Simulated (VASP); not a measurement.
Sb on the Si site in a 216-atom supercell of Si (diamond). Method: PBE GGA, VASP's PBE PAW potentials (set 64) (plane waves; VASP 6.6.1). Numerical set-up: PREC = Normal, LREAL = Auto, EDIFF = 1E-5, 400 eV cut-off, 1×1×1 Γ-centred mesh, Gaussian smearing of 0.050 eV, potentials Si Sb.

The supercell is sampled at Γ alone, which is coarse: total energies, pressure and levels can be off, energies of defects by several tenths of an eV. Unless said otherwise, spin-orbit coupling is left out, though it shifts the bands of the heavy elements here.

The cell is small, and no image-charge or alignment corrections are applied, so charged states are rough. Cells without a magnetic element ran without spin where the electron count is even or the host is a metal, so triplet states are missed.

```tsv
charge q	E(defect, q) − E(host) (eV)
+1	-3.968
0	2.321
-1	8.625
```

In the host supercell the valence-band maximum lies at 5.628 eV and the gap is 0.75 eV.

With the elements' solids or diatomic molecules as reservoirs, the host's own from the same supercell (μ(Si) = -5.411 eV, μ(Sb) = -4.137 eV), what is the formation energy of the neutral defect?

E_f = 2.321 − (-4.137) + (-5.411) = 1.05 eV.

Where do the levels between neighbouring charge states lie, counted from the valence-band maximum?

With ε(q/q−1) = E(q−1) − E(q) − E_VBM: ε(+1/0) = 0.66 eV, inside the gap; ε(0/-1) = 0.68 eV, inside the gap. Neither is a deep level: Sb in Si is a shallow donor, whose extra electrons go into spread-out states at the conduction-band edge. Both values mark that edge within the errors of the cell and the Γ-only mesh, and the second is no sign of a real acceptor level. Further states are not part of this set, so this doesn't settle which are stable.

Runs of the series that failed, ran out of time, didn't relax or are held back are left out.

The neutral cell ran spin-polarised with one unpaired electron held fixed; the charged cells ran without spin.
